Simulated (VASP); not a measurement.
OSZICAR of a VASP run on Na₂S (antifluorite):

OSZICAR:
```
       N       E                     dE             d eps       ncg     rms          rms(c)
DAV:   1     0.139088903756E+03    0.13909E+03   -0.10513E+04  1288   0.145E+03
DAV:   2    -0.925832719717E+01   -0.14835E+03   -0.14537E+03  1336   0.378E+02
DAV:   3    -0.214450603138E+02   -0.12187E+02   -0.12096E+02  1678   0.105E+02
DAV:   4    -0.216993325446E+02   -0.25427E+00   -0.25406E+00  1522   0.156E+01
DAV:   5    -0.217040936054E+02   -0.47611E-02   -0.47609E-02  1672   0.225E+00    0.379E+00
DAV:   6    -0.189961124131E+02    0.27080E+01   -0.21585E+00  1408   0.139E+01    0.401E+00
DAV:   7    -0.185770753131E+02    0.41904E+00   -0.30099E-01  1294   0.775E+00    0.202E+00
DAV:   8    -0.197117598262E+02   -0.11347E+01   -0.85796E-01  1288   0.613E+00    0.109E+00
DAV:   9    -0.189118090032E+02    0.79995E+00   -0.38561E-01  1288   0.608E+00    0.634E-01
DAV:  10    -0.187512105860E+02    0.16060E+00   -0.22776E-01  1288   0.630E+00    0.235E-01
DAV:  11    -0.189093868906E+02   -0.15818E+00   -0.14005E-01  1288   0.483E+00    0.275E-01
DAV:  12    -0.189164991185E+02   -0.71122E-02   -0.25206E-03  1624   0.678E-01    0.241E-01
DAV:  13    -0.189570028253E+02   -0.40504E-01   -0.67874E-02  1288   0.311E+00    0.244E-01
DAV:  14    -0.189508386304E+02    0.61642E-02   -0.32714E-03  1312   0.646E-01    0.308E-01
DAV:  15    -0.189491100735E+02    0.17286E-02   -0.47594E-04  1300   0.292E-01    0.339E-01
DAV:  16    -0.189620077139E+02   -0.12898E-01   -0.11023E-02  1288   0.145E+00    0.118E-01
DAV:  17    -0.189632447680E+02   -0.12371E-02   -0.81777E-04  1288   0.360E-01    0.904E-02
DAV:  18    -0.189631958346E+02    0.48933E-04   -0.33681E-04  1288   0.213E-01    0.541E-02
DAV:  19    -0.189633409116E+02   -0.14508E-03   -0.19636E-04  1300   0.157E-01    0.189E-02
DAV:  20    -0.189634671688E+02   -0.12626E-03   -0.77784E-05  1300   0.125E-01    0.237E-02
DAV:  21    -0.189635264712E+02   -0.59302E-04   -0.53471E-06  1372   0.289E-02    0.125E-02
DAV:  22    -0.189635502011E+02   -0.23730E-04   -0.66304E-06  1336   0.211E-02    0.965E-03
DAV:  23    -0.189635428566E+02    0.73445E-05   -0.15662E-06  1414   0.159E-02    0.305E-03
DAV:  24    -0.189635396005E+02    0.32561E-05   -0.61503E-07  1498   0.740E-03    0.151E-03
DAV:  25    -0.189635428428E+02   -0.32423E-05   -0.77581E-08  1052   0.509E-03    0.212E-03
DAV:  26    -0.189635437741E+02   -0.93131E-06   -0.20300E-08   986   0.187E-03    0.158E-03
DAV:  27    -0.189635445257E+02   -0.75156E-06   -0.27453E-08   992   0.163E-03    0.299E-04
DAV:  28    -0.189635452308E+02   -0.70517E-06   -0.67606E-09   740   0.143E-03    0.198E-04
DAV:  29    -0.189635452494E+02   -0.18584E-07   -0.15292E-09   752   0.695E-04
   1 F= -.18963545E+02 E0= -.18963545E+02  d E =-.213015E-14
```

**Question.** Which electronic solver shows in the log?

**Answer.** It is blocked Davidson (ALGO = Normal, or the opening steps of other solvers). The INCAR had ALGO = Normal.

**Question.** Can the final energy be trusted as converged?

**Answer.** The calculation finished and met its thresholds. It stopped with EDIFF = 1E-7, NELM = 100 (r2SCAN meta-GGA, plane waves, VASP's PBE PAW potentials (set 64)).

The compound is Na2S in the antifluorite structure. This cell was strained or had an atom moved on purpose.
